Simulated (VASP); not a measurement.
# Hf19Cl4O36 in VASP: single point with PBE+D3(BJ)

Aim: the single point of Hf19Cl4O36 with PBE+D3(BJ).

All numbers are computed with VASP 6.6.1; they aren't measurements. Logs are shortened: lines on timing, memory, paths and dates and some standing lists are left out, and cuts for length are marked.

## 1. The cell of the first run

The cell holds a slab with vacuum, 59 atoms: a = 10.776 Å, b = 10.776 Å, c = 19.899 Å, α = 90.00°, β = 90.00°, γ = 60.00°.

## 2. Single point, PBE+D3(BJ)

INCAR

```
SYSTEM = Hf19Cl4O36
  PREC = Accurate
  ENCUT = 520
  EDIFF = 1E-6
  ISMEAR = 0
  SIGMA = 0.03
  LREAL = Auto
  LASPH = .True.
  NELM = 120
  ALGO = Normal
  ISIF = 2
  LWAVE = .False.
  LCHARG = .False.
  GGA = PE
  IVDW = 12
  NBANDS = 252
  GGA_COMPAT = .False.
  NELMDL = -8
```

KPOINTS

```
regular mesh
0
Gamma
  1 1 1
  0 0 0
```

POSCAR

```
Hf19Cl4O36
1.0
   10.7763070000      0.0000000000      0.0000000000
    5.3881540000      9.3325560000      0.0000000000
    0.0000000000      0.0000000000     19.8994090000
Hf O Cl
19 36 4
Direct
    0.8888890036      0.2222219722      0.1624789962
    0.2222220276      0.2222219722      0.1624789962
    0.5555559796      0.2222219722      0.1624789962
    0.8888890224      0.5555559484      0.1624789962
    0.2222220464      0.5555559484      0.1624789962
    0.5555559984      0.5555559484      0.1624789962
    0.8888890594      0.8888889603      0.1624789962
    0.2222219906      0.8888889603      0.1624789962
    0.5555560354      0.8888889603      0.1624789962
   -0.0010828320     -0.0012136011      0.3046692492
    0.3355768544     -0.0011126641      0.3046559322
    0.6672853132     -0.0012943935      0.3041476759
   -0.0010621454      0.3356047368      0.3046738725
    0.3288379460      0.3289364671      0.3062466328
    0.6758650883      0.3287473442      0.3063129161
   -0.0013747854      0.6673467590      0.3041204892
    0.3288306299      0.6755837308      0.3062720104
    0.6672984869      0.6673461161      0.3041475252
    0.4438392427      0.4447890803      0.4635575861
    0.1041320585      0.4478815879      0.3414113454
    0.4435149655      0.4448784449      0.3589824200
    0.7814386683      0.4479107331      0.3413838572
    0.1040816979      0.7813456464      0.3413900383
    0.4478582953      0.7813170368      0.3413972747
    0.7777041030      0.7778071731      0.3441688143
    0.1110803881      0.1111335416      0.3424247926
    0.4478193220      0.1042035001      0.3414173758
    0.7814355362      0.1039780527      0.3413735554
    0.0000000000      0.0000000000      0.1993260202
    0.3333330240      0.0000000000      0.1993260202
    0.6666669760      0.0000000000      0.1993260202
    0.0000000370      0.3333330119      0.1993260202
    0.3333329682      0.3333330119      0.1993260202
    0.6666670130      0.3333330119      0.1993260202
   -0.0000000370      0.6666669881      0.1993260202
    0.3333329870      0.6666669881      0.1993260202
    0.6666670318      0.6666669881      0.1993260202
    0.8870188537      0.2231581573      0.2681369582
    0.2231248005      0.2231527997      0.2681104248
    0.5509696648      0.2315013165      0.2702945098
    0.8875033505      0.5583735045      0.2659759393
    0.2312382782      0.5510535377      0.2701686769
    0.5509691534      0.5508532711      0.2702991330
    0.8874778513      0.8874601985      0.2659723211
    0.2231147161      0.8870717733      0.2681168571
    0.5583045880      0.8875248110      0.2659835275
    0.7777779724      0.7777780278      0.1256320225
    0.1111109964      0.7777780278      0.1256320225
    0.4444440204      0.7777780278      0.1256320225
    0.7777780094      0.1111110397      0.1256320225
    0.1111109406      0.1111110397      0.1256320225
    0.4444439646      0.1111110397      0.1256320225
    0.7777779536      0.4444440516      0.1256320225
    0.1111109776      0.4444440516      0.1256320225
    0.4444440016      0.4444440516      0.1256320225
    0.3165801402      0.6994202874      0.4571241789
    0.3166701417      0.3173686823      0.4573263960
    0.6985334504      0.3173745756      0.4565116984
    0.4461902916      0.4432914198      0.5831197298
```

Potentials or basis: VASP PAW PBE potentials, release 64 (Hf_pv, O, Cl).

Run with:

```
> cat potpaw_PBE.64/Hf_pv/POTCAR potpaw_PBE.64/O/POTCAR potpaw_PBE.64/Cl/POTCAR > POTCAR
> mpirun -np 1 vasp_gam > vasp.out
```

OUTCAR:

```text
SYSTEM = Hf19Cl4O36
   PREC = Accurate
   ENCUT = 520
   EDIFF = 1E-6
   ISMEAR = 0
   LREAL = Auto
   LASPH = .True.
   NELM = 120
   ISIF = 2
   GGA = PE
   IVDW = 12
   NELMDL = -8
 IVDW          = 12

 ion  position               nearest neighbor table
   1  0.889  0.222  0.162-  38 2.10  51 2.20  50 2.20  29 2.20  34 2.20  53 2.20  32 2.20  15 3.48
                            10 3.51  13 3.51   8 3.59   7 3.59   2 3.59   3 3.59   6 3.59   4 3.59
   2  0.222  0.222  0.162-  39 2.10  52 2.20  30 2.20  32 2.20  33 2.20  51 2.20  54 2.20  14 3.49
                            11 3.51  13 3.51   1 3.59   8 3.59   4 3.59   9 3.59   3 3.59   5 3.59
   3  0.556  0.222  0.162-  40 2.15  31 2.20  50 2.20  55 2.20  34 2.20  52 2.20  33 2.20  12 3.51
                            14 3.56  15 3.56   9 3.59   1 3.59   7 3.59   2 3.59   5 3.59   6 3.59
   4  0.889  0.556  0.162-  41 2.06  54 2.20  37 2.20  35 2.20  47 2.20  53 2.20  32 2.20  16 3.50
                            13 3.50  18 3.50   9 3.59   6 3.59   5 3.59   7 3.59   2 3.59   1 3.59
   5  0.222  0.556  0.162-  42 2.14  55 2.20  36 2.20  48 2.20  35 2.20  54 2.20  33 2.20  16 3.51
                            14 3.56  17 3.56   7 3.59   8 3.59   4 3.59   6 3.59   3 3.59   2 3.59
   6  0.556  0.556  0.162-  43 2.15  53 2.20  49 2.20  37 2.20  34 2.20  36 2.20  55 2.20  18 3.51
                            17 3.56  15 3.56   4 3.59   9 3.59   1 3.59   8 3.59   5 3.59   3 3.59
   7  0.889  0.889  0.162-  44 2.06  48 2.20  35 2.20  29 2.20  47 2.20  50 2.20  31 2.20  10 3.50
                            16 3.50  12 3.50   8 3.59   5 3.59   1 3.59   9 3.59   3 3.59   4 3.59
   8  0.222  0.889  0.162-  45 2.10  48 2.20  36 2.20  29 2.20  49 2.20  51 2.20  30 2.20  17 3.49
                            10 3.51  11 3.51   7 3.59   1 3.59   5 3.59   2 3.59   6 3.59   9 3.59
   9  0.556  0.889  0.162-  46 2.06  47 2.20  37 2.20  31 2.20  52 2.20  49 2.20  30 2.20  11 3.50
[... 46 lines left out ...]
  45  0.223  0.887  0.268-   8 2.10  17 2.11  10 2.22  11 2.22
  46  0.558  0.888  0.266-   9 2.06  12 2.19  18 2.19  11 2.22
  47  0.778  0.778  0.126-   9 2.20   7 2.20   4 2.20
  48  0.111  0.778  0.126-   7 2.20   8 2.20   5 2.20
  49  0.444  0.778  0.126-   8 2.20   6 2.20   9 2.20
  50  0.778  0.111  0.126-   1 2.20   3 2.20   7 2.20
  51  0.111  0.111  0.126-   1 2.20   2 2.20   8 2.20
  52  0.444  0.111  0.126-   2 2.20   9 2.20   3 2.20
  53  0.778  0.444  0.126-   6 2.20   1 2.20   4 2.20
  54  0.111  0.444  0.126-   4 2.20   2 2.20   5 2.20
  55  0.444  0.444  0.126-   5 2.20   3 2.20   6 2.20
  56  0.317  0.699  0.457-  19 2.38  17 3.01
  57  0.317  0.317  0.457-  19 2.38  14 3.01
  58  0.699  0.317  0.457-  19 2.38  15 3.00
  59  0.446  0.443  0.583-  19 2.38

  LATTYP: Found a hexagonal cell.
 ALAT       =    10.7763075782
 C/A-ratio  =     1.8465888112

  Lattice vectors:

 A1 = (  -5.3881540000,  -9.3325560000,   0.0000000000)
 A2 = (  10.7763070000,   0.0000000000,   0.0000000000)
 A3 = (   0.0000000000,   0.0000000000,  19.8994090000)

Analysis of symmetry for initial positions (statically):
=====================================================================
 Subroutine PRICEL returns:
 Original cell was already a primitive cell.

 Routine SETGRP: Setting up the symmetry group for a
 hexagonal supercell.

 Subroutine GETGRP returns: Found  1 space group operations
 (whereof  1 operations were pure point group operations)
 out of a pool of 24 trial point group operations.

The static configuration has the point symmetry C_1 .

Analysis of symmetry for dynamics (positions and initial velocities):
=====================================================================
 Subroutine PRICEL returns:
 Original cell was already a primitive cell.

 Routine SETGRP: Setting up the symmetry group for a
 hexagonal supercell.

 Subroutine GETGRP returns: Found  1 space group operations
 (whereof  1 operations were pure point group operations)
 out of a pool of 24 trial point group operations.

The dynamic configuration has the point symmetry C_1 .

 Subroutine INISYM returns: Found  1 space group operations
 (whereof  1 operations are pure point group operations),
 and found     1 'primitive' translations

----------------------------------------------------------------------------------------

                                     Primitive cell

[... 140 lines left out ...]

 Generating k-lattice:

  Cartesian coordinates                     Fractional coordinates (reciprocal lattice)
     0.092796168 -0.053575896  0.000000000     1.000000000  0.000000000  0.000000000
     0.000000000  0.107151781  0.000000000     0.000000000  1.000000000  0.000000000
     0.000000000  0.000000000  0.050252749     0.000000000  0.000000000  1.000000000

  Length of vectors
     0.107151787  0.107151781  0.050252749

  Shift w.r.t. Gamma in fractional coordinates (k-lattice)
     0.000000000  0.000000000  0.000000000

 Subroutine IBZKPT returns following result:
 ===========================================

 Found      1 irreducible k-points:

 Following reciprocal coordinates:
            Coordinates               Weight
  0.000000  0.000000  0.000000      1.000000
   k-points           NKPTS =      1   k-points in BZ     NKDIM =      1   number of bands    NBANDS=    252
   number of dos      NEDOS =    301   number of ions     NIONS =     59
   total plane-waves  NPLWV = 960000
   dimension x,y,z NGX =    80 NGY =   80 NGZ =  150
   dimension x,y,z NGXF=   160 NGYF=  160 NGZF=  300
   ions per type =              19  36   4
   NGX,Y,Z   is equivalent  to a cutoff of  12.34, 12.34, 12.53 a.u.
   NGXF,Y,Z  is equivalent  to a cutoff of  24.68, 24.68, 25.06 a.u.
 SYSTEM =  Hf19Cl4O36
   PREC   = accura    normal or accurate (medium, high low for compatibility)
   ISTART =      0    job   : 0-new  1-cont  2-samecut
   ICHARG =      2    charge: 1-file 2-atom 10-const
   ISPIN  =      1    spin polarized calculation?
   LNONCOLLINEAR =      F non collinear calculations
   LSORBIT =      F    spin-orbit coupling
   LASPH  =      T    aspherical Exc in radial PAW
   ENCUT  =  520.0 eV  38.22 Ry    6.18 a.u.  20.04 20.04 37.00*2*pi/ulx,y,z
   NELM   =    120;   NELMIN=  2; NELMDL= -8     # of ELM steps
   EDIFF  = 0.1E-05   stopping-criterion for ELM
   LREAL  =      T    real-space projection
   EDIFFG = 0.1E-04   stopping-criterion for IOM
   NSW    =      0    number of steps for IOM
   IBRION =     -1    ionic relax: 0-MD 1-quasi-New 2-CG
   NFREE  =      0    steps in history (QN), initial steepest desc. (CG)
   ISIF   =      2    stress and relaxation
   ISYM   =      2    0-nonsym 1-usesym 2-fastsym
   POTIM  = 0.5000    time-step for ionic-motion
   TEBEG  =    0.0;   TEEND  =   0.0 temperature during run
   PSTRESS=    0.0 pullay stress
   NELECT =     434.0000    total number of electrons
   NUPDOWN=      -1.0000    fix difference up-down
   EMIN   =  10.00;   EMAX   =-10.00  energy-range for DOS
   EFERMI =   0.00;   METHOD = LEGACY
   ISMEAR =     0;   SIGMA  =   0.03  broadening in eV -4-tet -1-fermi 0-gaus
   EFERMI_NEDOS =   21; number of points for ismear=-14 and -15
   IALGO  =     38    algorithm
   IMIX   =      4    mixing-type and parameters
     AMIX     =   0.40;   BMIX     =  1.00
     AMIX_MAG =   1.60;   BMIX_MAG =  1.00
  volume/ion in A,a.u.               =      33.92       228.90
  Fermi-wavevector in a.u.,A,eV,Ry     =   0.983561  1.858660 13.162162  0.967392
  Thomas-Fermi vector in A             =   2.114728
   LORBIT       =      0    0 simple, 1 ext, 2 COOP (PROOUT), +10 PAW based schemes
   GGA     = PE    functional components
   LHFCALC =     F    Hartree Fock is set to
   AEXX    =    0.0000 exact exchange contribution
   IVDW    =    12    specifies the selected vdW correction
   LEPSILON=     F    determine dielectric tensor
   LRPA    =     F    only Hartree local field effects (RPA)
 non-spin polarized calculation
 Gauss-broadening in eV      SIGMA  =   0.03
  energy-cutoff  :      520.00
  volume of cell :     2001.29
 maximum number of plane-waves:     26902
   NGX = 41   NGY = 41   NGZ = 73

 number of electron     434.0000020 magnetization

 Free energy of the ion-electron system (eV)
  ---------------------------------------------------
  ext. energy  EPLUGINS =         0.00000000
  ---------------------------------------------------
  free energy    TOTEN  =      -560.61776038 eV

  energy without entropy =     -560.61776038  energy(sigma->0) =     -560.61776038

 E-fermi :  -3.1935     XC(G=0):  -4.8366

 val. band max:       -3.3413714999   @ k =   0.0000   0.0000   0.0000
 cond. band min:       1.0243720775   @ k =   0.0000   0.0000   0.0000
 fundamental gap:      4.3657435773
 Fermi energy:        -3.1934944776

 k-point     1 :       0.0000    0.0000    0.0000
  band No.  band energies     occupation
      1     -33.3144      2.00000
      2     -33.2926      2.00000
      3     -33.2901      2.00000
      4     -33.2506      2.00000
      5     -33.2222      2.00000
      6     -33.2219      2.00000
[... 221 lines left out ...]
    228       1.3872      0.00000
    229       1.3957      0.00000
 [bands above 229 left out]

------------------------ aborting loop because EDIFF is reached ----------------------------------------

 Edisp (eV)   -9.12646

 E8    (eV) :    -4.0790

  FORCE on cell =-STRESS in cart. coord.  units (eV):
  Direction    XX          YY          ZZ          XY          YZ          ZX
  --------------------------------------------------------------------------------------
  -------------------------------------------------------------------------------------
  Total     -65.39460   -65.50076    -5.60672    -0.06759     0.00838     0.02705
  in kB     -52.35302   -52.43801    -4.48857    -0.05411     0.00671     0.02165
  external pressure =      -36.43 kB  Pullay stress =        0.00 kB

 VOLUME and BASIS-vectors are now :
 -----------------------------------------------------------------------------
  energy-cutoff  :      520.00
  volume of cell :     2001.29
      direct lattice vectors                 reciprocal lattice vectors
    10.776307000  0.000000000  0.000000000     0.092796168 -0.053575896  0.000000000
     5.388154000  9.332556000  0.000000000     0.000000000  0.107151781  0.000000000
     0.000000000  0.000000000 19.899409000     0.000000000  0.000000000  0.050252749

 POSITION                                       TOTAL-FORCE (eV/Angst)
 -----------------------------------------------------------------------------------
     10.77631      2.07390      3.23324        -0.185907      0.107471      0.305733
      3.59210      2.07390      3.23324         0.179805      0.106015      0.306087
      7.18421      2.07390      3.23324         0.006015      0.311142      0.811737
     12.57236      5.18476      3.23324         0.002916      0.042699      0.187818
      5.38815      5.18476      3.23324         0.262113     -0.149533      0.802011
      8.98026      5.18476      3.23324        -0.268586     -0.160316      0.812381
[... 51 lines left out ...]
      9.23767      2.96192      9.08431        -0.068283      0.040661     -0.016689
      7.19681      4.13704     11.60374        -0.003119      0.008794     -0.126805
 -----------------------------------------------------------------------------------
    total drift:                                0.007565      0.005449      0.005753

  FREE ENERGIE OF THE ION-ELECTRON SYSTEM (eV)
  ---------------------------------------------------
  free  energy   TOTEN  =      -569.7442240814 eV

  energy  without entropy=     -569.7442240814  energy(sigma->0) =     -569.74422408
```

It took 45 min on 1 thread of Intel Xeon 8259CL, shared host; peak memory 1.7 GiB.

What came out:

| Quantity | Value |
| --- | --- |
| Free energy | -569.7442 eV |
| Largest force | 0.871 eV/Å |
| Band gap on the k mesh | 4.37 eV |
| Dispersion energy per atom | -0.155 eV |

Forces on the atoms (eV/Å):
```
Hf  -0.186  0.107  0.306
Hf   0.180  0.106  0.306
Hf   0.006  0.311  0.812
Hf   0.003  0.043  0.188
Hf   0.262 -0.150  0.802
Hf  -0.269 -0.160  0.812
Hf  -0.036 -0.024  0.186
Hf  -0.002 -0.211  0.307
Hf   0.037 -0.021  0.187
Hf  -0.020 -0.011 -0.167
Hf   0.018 -0.009 -0.163
Hf   0.003 -0.018 -0.166
Hf   0.001  0.023 -0.166
Hf  -0.025 -0.012 -0.153
Hf   0.024 -0.016 -0.157
Hf  -0.012  0.010 -0.166
Hf  -0.003  0.028 -0.159
Hf   0.018  0.008 -0.165
Hf  -0.001 -0.005 -0.027
O   -0.013 -0.003 -0.104
O    0.003  0.000  0.027
O    0.008 -0.006 -0.104
O   -0.003  0.012 -0.102
O   -0.002  0.009 -0.103
O   -0.002 -0.001 -0.100
O    0.005  0.002 -0.089
O   -0.008 -0.010 -0.103
O    0.007 -0.009 -0.103
O    0.105  0.064  0.312
O   -0.101  0.062  0.302
O   -0.009  0.590  0.206
O    0.001 -0.119  0.305
O   -0.215 -0.130  0.157
O    0.219 -0.123  0.150
O    0.498 -0.295  0.193
O    0.009  0.246  0.156
O   -0.512 -0.293  0.210
O   -0.011  0.009  0.000
O    0.018  0.009  0.004
O    0.000 -0.003 -0.005
O    0.002  0.011 -0.008
O   -0.003  0.001 -0.006
O   -0.002 -0.001 -0.003
O   -0.006 -0.003 -0.001
O    0.004 -0.017  0.002
O    0.011 -0.003 -0.007
O   -0.004  0.000 -0.317
O    0.024  0.010 -0.383
O   -0.021  0.013 -0.381
O    0.018  0.016 -0.383
O    0.004  0.002 -0.383
O   -0.023  0.012 -0.384
O    0.000 -0.025 -0.382
O   -0.003 -0.028 -0.383
O    0.003  0.000 -0.440
Cl   0.002 -0.086 -0.006
Cl   0.071  0.040 -0.017
Cl  -0.068  0.041 -0.017
Cl  -0.003  0.009 -0.127
```

Caveat: the k points lie up to 0.67 Å⁻¹ apart; there is no dipole correction, which matters where the two faces differ; spin-orbit coupling is left out, which moves the levels of the heavy elements.
